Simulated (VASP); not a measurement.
OSZICAR of a VASP run on Mo$_{3}$Ti$_{16}$Te$_{6}$:

OSZICAR:
```
       N       E                     dE             d eps       ncg     rms          rms(c)
DAV:   1    -0.172222528066E+03   -0.17222E+03   -0.19850E-02  1256   0.385E-01    0.361E-01
DAV:   2    -0.172545284729E+03   -0.32276E+00   -0.21233E+00  1304   0.356E+00    0.334E+00
DAV:   3    -0.172233730772E+03    0.31155E+00   -0.16509E+00  1304   0.385E+00    0.116E+00
DAV:   4    -0.172218658411E+03    0.15072E-01   -0.24392E-01  1160   0.125E+00    0.260E-01
DAV:   5    -0.172219173842E+03   -0.51543E-03   -0.22158E-02  1088   0.400E-01    0.654E-02
DAV:   6    -0.172219305455E+03   -0.13161E-03   -0.25950E-03  1104   0.130E-01    0.666E-02
DAV:   7    -0.172219286615E+03    0.18840E-04   -0.89416E-04  1072   0.774E-02    0.423E-02
DAV:   8    -0.172219269174E+03    0.17442E-04   -0.20373E-04  1088   0.383E-02    0.299E-02
DAV:   9    -0.172219261412E+03    0.77620E-05   -0.87142E-05  1152   0.260E-02    0.244E-02
DAV:  10    -0.172219260568E+03    0.84341E-06   -0.13779E-05   968   0.121E-02    0.180E-02
DAV:  11    -0.172219260426E+03    0.14227E-06   -0.19782E-05   984   0.135E-02    0.171E-02
DAV:  12    -0.172219257924E+03    0.25023E-05   -0.18063E-05   944   0.120E-02    0.788E-03
DAV:  13    -0.172219258176E+03   -0.25287E-06   -0.15247E-06   560   0.503E-03
   1 F= -.18492130E+03 E0= -.18492292E+03  d E =0.485834E-02
```

### Question
Which electronic solver shows in the log?

### Answer
It is blocked Davidson (ALGO = Normal, or the opening steps of other solvers). The INCAR had ALGO = Normal.

### Question
Can the final energy be trusted as converged?

### Answer
Self-consistency was reached. It stopped with EDIFF = 1E-6, NELM = 100 (PBE GGA with D3 dispersion (Becke-Johnson damping), plane waves, VASP's PBE PAW potentials (set 64)). This was a single-point run at fixed atoms, so the log says nothing on whether the geometry is relaxed.

The cell is a stack of two materials on one in-plane lattice.
